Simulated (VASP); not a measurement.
# YN (I4/mmm) in VASP: further runs

Runs on YN. Level: PBEsol. Tasks: single point.

All numbers are computed with VASP 6.6.1; they aren't measurements. Logs are shortened: lines on timing, memory, paths and dates and some standing lists are left out, and cuts for length are marked.

### 1 The structure

Symmetry: I4/mmm, No. 139, tetragonal system. The conventional cell has a = 3.444 Å, b = 3.444 Å, c = 4.850 Å, α = 90.00°, β = 90.00°, γ = 90.00°. Around N (site symmetry 4/mmm) lie 6 Y at 2.42 to 2.44 Å. Around Y (site symmetry 4/mmm) lie 6 N at 2.42 to 2.44 Å.

The cell was built by a generator and needn't be a form met in nature.

### 2 Single point, PBEsol

Contents of INCAR:

```
  PREC = Accurate
  ENCUT = 520
  EDIFF = 1E-7
  ISMEAR = 0
  SIGMA = 0.01
  LREAL = F
  LASPH = T
  NELM = 80
  ALGO = Normal
  ISIF = 2
  LWAVE = F
  LCHARG = F
  GGA = PS
  NBANDS = 24
```

Contents of KPOINTS:

```
Automatic mesh
0
Gamma
  8 8 6
```

Contents of POSCAR:

```
YN
1.0
    3.4440000000      0.0000000000      0.0000000000
    0.0000000000      3.4440000000      0.0000000000
    0.0000000000      0.0000000000      4.8495001806
N Y
2 2
Direct
    0.0000000000      0.0000000000      0.0000000000
    0.5000000000      0.5000000000      0.5000000000
    0.5000000000      0.5000000000      0.0000000000
    0.0000000000      0.0000000000      0.5000000000
```

Potentials or basis: VASP PAW PBE potentials, release 64 (N, Y_sv).

Run with:

```console
> cat potpaw_PBE.64/N/POTCAR potpaw_PBE.64/Y_sv/POTCAR > POTCAR
> mpirun -np 1 vasp_std > vasp.out
```

OUTCAR:

```text
PREC = Accurate
   ENCUT = 520
   EDIFF = 1E-7
   ISMEAR = 0
   LREAL = F
   LASPH = T
   NELM = 80
   ISIF = 2
   GGA = PS

 ion  position               nearest neighbor table
   1  0.000  0.000  0.000-   4 2.42   4 2.42   3 2.44   3 2.44   3 2.44   3 2.44
   2  0.500  0.500  0.500-   3 2.42   3 2.42   4 2.44   4 2.44   4 2.44   4 2.44
   3  0.500  0.500  0.000-   2 2.42   2 2.42   1 2.44   1 2.44   1 2.44   1 2.44   4 3.44   4 3.44
                             4 3.44   4 3.44   4 3.44   4 3.44   4 3.44   4 3.44
   4  0.000  0.000  0.500-   1 2.42   1 2.42   2 2.44   2 2.44   2 2.44   2 2.44   3 3.44   3 3.44
                             3 3.44   3 3.44   3 3.44   3 3.44   3 3.44   3 3.44

  LATTYP: Found a simple tetragonal cell.
 ALAT       =     3.4440000000
 C/A-ratio  =     1.4081010977

  Lattice vectors:

 A1 = (   3.4440000000,   0.0000000000,   0.0000000000)
 A2 = (   0.0000000000,   3.4440000000,   0.0000000000)
 A3 = (   0.0000000000,   0.0000000000,   4.8495001806)

Analysis of symmetry for initial positions (statically):
=====================================================================
 Subroutine PRICEL returns following result:

  LATTYP: Found a body centered tetragonal cell.
 ALAT       =     3.4440000000
 C/A-ratio  =     1.4081010977

  Lattice vectors:

 A1 = (  -1.7220000000,  -1.7220000000,  -2.4247500903)
 A2 = (   1.7220000000,   1.7220000000,  -2.4247500903)
 A3 = (   1.7220000000,  -1.7220000000,   2.4247500903)

   2 primitive cells build up your supercell.

 Routine SETGRP: Setting up the symmetry group for a
 simple tetragonal supercell.

 Subroutine GETGRP returns: Found 16 space group operations
 (whereof 16 operations were pure point group operations)
 out of a pool of 16 trial point group operations.

The static configuration has the point symmetry D_4h.

Analysis of symmetry for dynamics (positions and initial velocities):
=====================================================================
 Subroutine PRICEL returns following result:

  LATTYP: Found a body centered tetragonal cell.
 ALAT       =     3.4440000000
 C/A-ratio  =     1.4081010977

  Lattice vectors:

 A1 = (  -1.7220000000,  -1.7220000000,  -2.4247500903)
 A2 = (   1.7220000000,   1.7220000000,  -2.4247500903)
 A3 = (   1.7220000000,  -1.7220000000,   2.4247500903)

   2 primitive cells build up your supercell.

 Routine SETGRP: Setting up the symmetry group for a
 simple tetragonal supercell.

 Subroutine GETGRP returns: Found 16 space group operations
 (whereof 16 operations were pure point group operations)
 out of a pool of 16 trial point group operations.

The dynamic configuration has the point symmetry D_4h.

 Subroutine INISYM returns: Found 16 space group operations
 (whereof 16 operations are pure point group operations),
 and found     2 'primitive' translations

----------------------------------------------------------------------------------------

                                     Primitive cell

  volume of cell :      28.7603

  direct lattice vectors                    reciprocal lattice vectors
    -1.722000000 -1.722000000 -2.424750090    -0.000000000 -0.290360046 -0.206206818
     1.722000000  1.722000000 -2.424750090     0.290360046 -0.000000000 -0.206206818
     1.722000000 -1.722000000  2.424750090     0.290360046 -0.290360046  0.000000000

  length of vectors
     3.436565291  3.436565291  3.436565291     0.356132290  0.356132290  0.410631116

  position of ions in fractional coordinates (direct lattice)
     0.000000000  0.000000000  0.000000000
     0.500000000  0.500000000  0.000000000

  ion indices of the primitive-cell ions
   primitive index   ion index
                 1           1
                 2           4

----------------------------------------------------------------------------------------

 KPOINTS: Automatic mesh

Automatic generation of k-mesh.
 Grid dimensions read from file:
 generate k-points for:    8    8    6

 Generating k-lattice:

  Cartesian coordinates                     Fractional coordinates (reciprocal lattice)
     0.036295006  0.000000000  0.000000000     0.125000000  0.000000000  0.000000000
     0.000000000  0.036295006  0.000000000     0.000000000  0.125000000  0.000000000
     0.000000000  0.000000000  0.034367803     0.000000000  0.000000000  0.166666667

  Length of vectors
     0.036295006  0.036295006  0.034367803

  Shift w.r.t. Gamma in fractional coordinates (k-lattice)
     0.000000000  0.000000000  0.000000000

 Subroutine IBZKPT returns following result:
 ===========================================

 Found     60 irreducible k-points:

 Following reciprocal coordinates:
            Coordinates               Weight
  0.000000  0.000000  0.000000      1.000000
  0.125000  0.000000  0.000000      4.000000
  0.250000  0.000000  0.000000      4.000000
  0.375000  0.000000  0.000000      4.000000
  0.500000  0.000000  0.000000      2.000000
  0.125000  0.125000  0.000000      4.000000
[... 16 lines left out ...]
  0.375000  0.125000  0.166667     16.000000
  0.500000  0.125000  0.166667      8.000000
 [... further k-points ...]
   k-points           NKPTS =     60   k-points in BZ     NKDIM =     60   number of bands    NBANDS=     24
   number of dos      NEDOS =    301   number of ions     NIONS =      4
   total plane-waves  NPLWV =  28224
   dimension x,y,z NGX =    28 NGY =   28 NGZ =   36
   dimension x,y,z NGXF=    56 NGYF=   56 NGZF=   72
   ions per type =               2   2
   NGX,Y,Z   is equivalent  to a cutoff of  13.52, 13.52, 12.34 a.u.
   NGXF,Y,Z  is equivalent  to a cutoff of  27.03, 27.03, 24.68 a.u.
 SYSTEM =  unknown system
   PREC   = accura    normal or accurate (medium, high low for compatibility)
   ISTART =      0    job   : 0-new  1-cont  2-samecut
   ICHARG =      2    charge: 1-file 2-atom 10-const
   ISPIN  =      1    spin polarized calculation?
   LNONCOLLINEAR =      F non collinear calculations
   LSORBIT =      F    spin-orbit coupling
   LASPH  =      T    aspherical Exc in radial PAW
   ENCUT  =  520.0 eV  38.22 Ry    6.18 a.u.   6.40  6.40  9.02*2*pi/ulx,y,z
   NELM   =     80;   NELMIN=  2; NELMDL= -5     # of ELM steps
   EDIFF  = 0.1E-06   stopping-criterion for ELM
   LREAL  =      F    real-space projection
   EDIFFG = 0.1E-05   stopping-criterion for IOM
   NSW    =      0    number of steps for IOM
   IBRION =     -1    ionic relax: 0-MD 1-quasi-New 2-CG
   NFREE  =      0    steps in history (QN), initial steepest desc. (CG)
   ISIF   =      2    stress and relaxation
   ISYM   =      2    0-nonsym 1-usesym 2-fastsym
   POTIM  = 0.5000    time-step for ionic-motion
   TEBEG  =    0.0;   TEEND  =   0.0 temperature during run
   PSTRESS=    0.0 pullay stress
   NELECT =      32.0000    total number of electrons
   NUPDOWN=      -1.0000    fix difference up-down
   EMIN   =  10.00;   EMAX   =-10.00  energy-range for DOS
   EFERMI =   0.00;   METHOD = LEGACY
   ISMEAR =     0;   SIGMA  =   0.01  broadening in eV -4-tet -1-fermi 0-gaus
   EFERMI_NEDOS =   21; number of points for ismear=-14 and -15
   IALGO  =     38    algorithm
   IMIX   =      4    mixing-type and parameters
     AMIX     =   0.40;   BMIX     =  1.00
     AMIX_MAG =   1.60;   BMIX_MAG =  1.00
  volume/ion in A,a.u.               =      14.38        97.04
  Fermi-wavevector in a.u.,A,eV,Ry     =   1.346430  2.544384 24.665640  1.812873
  Thomas-Fermi vector in A             =   2.474262
   LORBIT       =      0    0 simple, 1 ext, 2 COOP (PROOUT), +10 PAW based schemes
   GGA     = PS    functional components
   LHFCALC =     F    Hartree Fock is set to
   AEXX    =    0.0000 exact exchange contribution
   IVDW    =     0    specifies the selected vdW correction
   LEPSILON=     F    determine dielectric tensor
   LRPA    =     F    only Hartree local field effects (RPA)
 non-spin polarized calculation
 Gauss-broadening in eV      SIGMA  =   0.01
  energy-cutoff  :      520.00
  volume of cell :       57.52
 maximum number of plane-waves:      1566
 NGX is ok and might be reduce to    28
   NGX = 13   NGY = 13   NGZ = 19

 number of electron      31.9999998 magnetization

 Free energy of the ion-electron system (eV)
  ---------------------------------------------------
  ext. energy  EPLUGINS =         0.00000000
  ---------------------------------------------------
  free energy    TOTEN  =       -38.25923161 eV

  energy without entropy =      -38.25923160  energy(sigma->0) =      -38.25923160

 E-fermi :   4.1435     XC(G=0): -11.5218

 val. band max:        4.1152989147   @ k =   0.0000   0.0000   0.0000
 cond. band min:       4.1716431758   @ k =   0.0000   0.0000   0.0000
 fundamental gap:      0.0563442611
 Fermi energy:         4.1434708417

 k-point     1 :       0.0000    0.0000    0.0000
  band No.  band energies     occupation
      1     -36.5254      2.00000
      2     -36.3516      2.00000
      3     -17.0928      2.00000
      4     -16.5359      2.00000
      5     -16.5359      2.00000
      6     -16.1808      2.00000
[... 16 lines left out ...]
     23       9.2969      0.00000
     24      11.1631      0.00000

 k-point     2 :       0.1250    0.0000    0.0000
  band No.  band energies     occupation
      1     -36.5126      2.00000
      2     -36.3518      2.00000
      3     -17.0523      2.00000
      4     -16.6289      2.00000
      5     -16.5110      2.00000
      6     -16.3101      2.00000
[... 16 lines left out ...]
     23       9.9680      0.00000
     24      11.4995      0.00000

 k-point     3 :       0.2500    0.0000    0.0000
  band No.  band energies     occupation
      1     -36.4787      2.00000
      2     -36.3552      2.00000
      3     -16.9389      2.00000
      4     -16.8377      2.00000
      5     -16.6082      2.00000
      6     -16.4444      2.00000
[... 16 lines left out ...]
     23      10.9910      0.00000
     24      11.2622      0.00000
[... 514 lines left out ...]
 k-point    23 :       0.3750    0.1250    0.1667
  band No.  band energies     occupation
      1     -36.4222      2.00000
      2     -36.3684      2.00000
      3     -17.1142      2.00000
      4     -17.0023      2.00000
      5     -16.6297      2.00000
      6     -16.4015      2.00000
[... 16 lines left out ...]
     23      11.2168      0.00000
     24      11.7633      0.00000

 k-point    24 :       0.5000    0.1250    0.1667
  band No.  band energies     occupation
      1     -36.3889      2.00000
      2     -36.3889      2.00000
      3     -17.1377      2.00000
      4     -17.1377      2.00000
      5     -16.4929      2.00000
      6     -16.4929      2.00000
[... 16 lines left out ...]
     23      11.6862      0.00000
     24      11.6862      0.00000

 [... further k-points ...]

------------------------ aborting loop because EDIFF is reached ----------------------------------------

  FORCE on cell =-STRESS in cart. coord.  units (eV):
  Direction    XX          YY          ZZ          XY          YZ          ZX
  --------------------------------------------------------------------------------------
  -------------------------------------------------------------------------------------
  Total       -0.4388061     -0.4388061     -0.0486125      0.0000000     -0.0000000      0.0000000
  in kB      -12.2224966    -12.2224966     -1.3540505      0.0000000     -0.0000000      0.0000000
  external PRESSURE =      -8.5996812 kB  Pullay stress =       0.0000000 kB

 VOLUME and BASIS-vectors are now :
 -----------------------------------------------------------------------------
  energy-cutoff  :      520.00
  volume of cell :       57.52
      direct lattice vectors                 reciprocal lattice vectors
     3.444000000  0.000000000  0.000000000     0.290360046  0.000000000  0.000000000
     0.000000000  3.444000000  0.000000000     0.000000000  0.290360046  0.000000000
     0.000000000  0.000000000  4.849500181     0.000000000  0.000000000  0.206206818

 POSITION                                       TOTAL-FORCE (eV/Angst)
 -----------------------------------------------------------------------------------
      0.00000      0.00000      0.00000         0.000000      0.000000      0.000000
      1.72200      1.72200      2.42475         0.000000     -0.000000      0.000000
      1.72200      1.72200      0.00000        -0.000000     -0.000000     -0.000000
      0.00000      0.00000      2.42475         0.000000      0.000000      0.000000
 -----------------------------------------------------------------------------------
    total drift:                                0.000000      0.000000      0.000000

  FREE ENERGIE OF THE ION-ELECTRON SYSTEM (eV)
  ---------------------------------------------------
  free  energy   TOTEN  =       -38.2592316084 eV

  energy  without entropy=      -38.2592315979  energy(sigma->0) =      -38.25923160
```

Run time: 2.3 min. Hardware: 1 thread of AMD EPYC 7R43 (Zen 3), shared host; peak memory 0.2 GiB.

Results:

* Free energy: -38.2592 eV
* Pressure: -0.9 GPa
* Band gap on the k mesh: 0.06 eV

Levels at points of the mesh, in eV from the valence-band top:
| k point | band 13 | band 14 | band 15 | band 16 | band 17 | band 18 | band 19 | band 20 |
| --- | --- | --- | --- | --- | --- | --- | --- | --- |
| (0.00, 0.00, 0.00) | -0.40 | -0.02 | -0.02 | 0.00 | 0.06 | 3.09 | 3.09 | 3.13 |
| (0.50, 0.00, 0.00) | -2.08 | -2.08 | -1.47 | -1.47 | 4.40 | 4.40 | 5.22 | 5.22 |
| (0.50, 0.50, 0.00) | -0.40 | -0.40 | -0.37 | -0.37 | 0.07 | 0.07 | 6.94 | 6.94 |
| (0.00, 0.00, 0.50) | -0.54 | -0.54 | -0.54 | -0.54 | 1.25 | 1.25 | 5.56 | 5.56 |
| (0.50, 0.00, 0.50) | -2.32 | -2.32 | -2.32 | -2.32 | 5.75 | 5.75 | 6.44 | 6.44 |
| (0.50, 0.50, 0.50) | -1.58 | -1.58 | -1.58 | -1.58 | 4.02 | 4.02 | 4.02 | 4.02 |

Caveat: the PAW data sets were made with another functional, which shifts forces and pressure a little.

### 3 Single point, PBEsol

This run uses another cell than the first one, of 14.64 Å³/atom, 1.018 times its volume.

Contents of INCAR:

```
PREC = Accurate
ENCUT = 520
EDIFF = 1E-7
ISMEAR = 0
SIGMA = 0.01
LREAL = False
LASPH = True
NELM = 100
ALGO = Normal
ISIF = 2
LWAVE = False
LCHARG = True
GGA = PS
LELF = True
LVHAR = True
NBANDS = 24
```

KPOINTS is that of step 2.

Changes to POSCAR since step 2:

```diff
@@ -4,3 +4,3 @@
     0.0000000000      3.4440000000      0.0000000000
-    0.0000000000      0.0000000000      4.8495001806
+    0.0000000000      0.0000000000      4.9376139438
 N Y
```

Potentials or basis: VASP PAW PBE potentials, release 64 (N, Y_sv).

Run with:

```console
> cat potpaw_PBE.64/N/POTCAR potpaw_PBE.64/Y_sv/POTCAR > POTCAR
> mpirun -np 1 vasp_std > vasp.out
```

It took 2.4 min on 1 thread of AMD EPYC 7R43 (Zen 3), shared host; peak memory 0.18 GiB.

The run converged. Its results:

```
Free energy            : -38.2396 eV
Pressure               : -3.7 GPa
Band gap on the k mesh : 0.08 eV
```

Stress tensor (GPa, compression positive):
```
-2.65  0.00  0.00
 0.00 -2.65  0.00
 0.00  0.00 -5.82
```

Levels at points of the mesh, in eV from the valence-band top:
| k point | band 12 | band 13 | band 14 | band 15 | band 16 | band 17 | band 18 | band 19 | band 20 | band 21 |
| --- | --- | --- | --- | --- | --- | --- | --- | --- | --- | --- |
| (0.00, 0.00, 0.00) | -0.38 | -0.38 | -0.06 | 0.00 | 0.00 | 0.12 | 2.99 | 3.11 | 3.11 | 3.99 |
| (0.50, 0.00, 0.00) | -3.33 | -2.07 | -2.07 | -1.58 | -1.58 | 4.41 | 4.41 | 5.20 | 5.20 | 5.63 |
| (0.50, 0.50, 0.00) | -1.49 | -0.46 | -0.46 | -0.39 | -0.39 | 0.08 | 0.08 | 6.78 | 6.78 | 7.24 |
| (0.00, 0.00, 0.50) | -2.66 | -0.48 | -0.48 | -0.48 | -0.48 | 1.24 | 1.24 | 5.56 | 5.56 | 5.81 |
| (0.50, 0.00, 0.50) | -4.15 | -2.29 | -2.29 | -2.28 | -2.28 | 5.65 | 5.65 | 6.31 | 6.31 | 6.37 |
| (0.50, 0.50, 0.50) | -2.16 | -1.53 | -1.53 | -1.53 | -1.53 | 3.83 | 3.83 | 3.83 | 3.83 | 7.39 |

Caveat: the PAW data sets were made with another functional, which shifts forces and pressure a little. A k mesh can miss the band edges.
